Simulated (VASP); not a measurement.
All values below come from r2SCAN meta-GGA, VASP's PBE PAW potentials (set 64) (plane waves; VASP).

Input for VASP

File KPOINTS:
```
Automatic
0
gamma
  10 10 10
```

INCAR:
```
SYSTEM = BP
PREC = Accurate
ENCUT = 600
EDIFF = 1E-7
NELM = 100
ALGO = Normal
LREAL = .FALSE.
LASPH = .TRUE.
ISMEAR = 0
SIGMA = 0.05
METAGGA = R2SCAN
LMIXTAU = .TRUE.
LWAVE = .FALSE.
LCHARG = .FALSE.
ISIF = 3
IBRION = 2
NSW = 40
EDIFFG = -0.01
PSTRESS = 50
```

File POSCAR:
```
BP
1
   -0.0000000000     2.2451489108     2.2451489108
    2.2451489108     0.0000000000     2.2451489108
    2.2451489108     2.2451489108     0.0000000000
B P
1 1
Direct
  0.0000000000   0.0000000000   0.0000000000
  0.2500000000   0.2500000000   0.2500000000
```

POTCAR, in this order: B P (PBE.64 set). Program: vasp_std.

Predict the energy per atom (σ→0), without the PV term.

The energy per atom (σ→0) is -8.652 eV/atom. The pressure is 4.98 GPa, as set by PSTRESS.

### OSZICAR
```
...
DAV:  13    -0.173038422306E+02   -0.20366E-03   -0.14949E-04   760   0.137E-01    0.275E-02
DAV:  14    -0.173038759016E+02   -0.33671E-04   -0.14725E-05  1056   0.437E-02    0.185E-02
DAV:  15    -0.173039033259E+02   -0.27424E-04   -0.25344E-05   976   0.512E-02    0.945E-03
DAV:  16    -0.173039126295E+02   -0.93037E-05   -0.81463E-06   768   0.318E-02    0.939E-04
DAV:  17    -0.173039123238E+02    0.30573E-06   -0.28877E-07   848   0.666E-03    0.127E-03
DAV:  18    -0.173039125209E+02   -0.19713E-06   -0.50250E-08   384   0.229E-03    0.840E-04
DAV:  19    -0.173039124692E+02    0.51720E-07   -0.22777E-08   376   0.165E-03
   1 F= -.16597554E+02 E0= -.16597554E+02  d E =-.165976E+02
```

The compound is BP in the zinc blende structure. It was relaxed first under an external pressure of 5 GPa. With PSTRESS set, F and E0 in the last line of OSZICAR include the PV term: they are the enthalpy of the cell, while the DAV lines give its energy.
